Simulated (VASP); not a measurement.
Sn2H3Br:

```
CELL_PARAMETERS angstrom
4.23720 0.00000 0.00000
-2.11860 3.66952 0.00000
0.00000 0.00000 7.18529
ATOMIC_POSITIONS crystal
Sn 0.33333 0.66667 0.80057
Sn 0.66667 0.33333 0.19943
H 0.33333 0.66667 0.14550
H 0.66667 0.33333 0.85450
H 0.00000 0.00000 0.00000
Br 0.00000 0.00000 0.50000
```

The cell was built by a generator and needn't be a form met in nature.

```yaml
Program: VASP 6.6.1
Task: relaxation of cell and atoms
Functional: PBE
Potentials_or_basis: VASP PAW PBE potentials, release 64 (Sn_d, H, Br)
Cutoff: 520 eV
k_mesh: 4 × 4 × 2
Occupations: gaussian, width 0.15 eV
Spin: no spin polarisation
```

At the start: pressure -4.4 GPa; volume 18.62 Å³/atom.

Q: How do energy, volume and symmetry change on relaxing?

A: Over 18 steps the energy falls by 69.3 meV/atom and the volume is 17.24 Å³/atom (-7.4 %); space group P-3m1 (No. 164, to 0.05 Å).

Step by step:
```tsv
step	energy change (eV)	largest force (eV/Å)	pressure (GPa)	volume (Å³)
1	0.0000	1.1390	-4.43	111.72
2	-0.2782	0.7471	-1.87	103.61
3	-0.3479	0.4271	-0.12	98.96
4	-0.3497	0.2583	1.62	96.91
5	-0.3513	0.4106	0.69	97.81
6	-0.3512	0.2982	1.20	97.55
7	-0.3719	0.1711	0.80	98.50
8	-0.3787	0.1778	0.74	99.07
9	-0.3798	0.2888	0.58	100.22
10	-0.3813	0.1820	0.43	99.66
11	-0.3813	0.2040	0.25	99.81
12	-0.3813	0.1829	0.64	99.71
13	-0.3813	0.1810	0.60	99.76
14	-0.3900	0.1984	-0.06	101.36
15	-0.3907	0.2067	-0.65	102.37
16	-0.3981	0.1889	-0.61	102.47
17	-0.4148	0.1262	-0.62	102.80
18	-0.4156	0.0751	0.08	103.42
```

Final structure:
```
Sn H Br
1.0
     4.07178    0.00000    0.00000
    -2.03589    3.52627    0.00000
     0.00000    0.00000    7.20300
Sn H Br
2 3 1
Direct
  0.33333 0.66667 0.82148
  0.66667 0.33333 0.17852
  0.33333 0.66667 0.10739
  0.66667 0.33333 0.89261
  0.00000 0.00000 0.00000
  0.00000 0.00000 0.50000
```

Caveat: the k mesh is coarse (spacing up to 0.44 Å⁻¹), so the values aren't converged; the relaxation stopped at a loose force limit of 0.08 eV/Å, so its end isn't a converged minimum.

The PBE cell relaxation behind this (6 atoms in its input) took 3.2 min (wall time) on one MPI rank of AMD EPYC 7R43 (Zen 3). Command: `mpirun -np 1 vasp_std > vasp.out`. The host was shared with other jobs, which can slow a run.
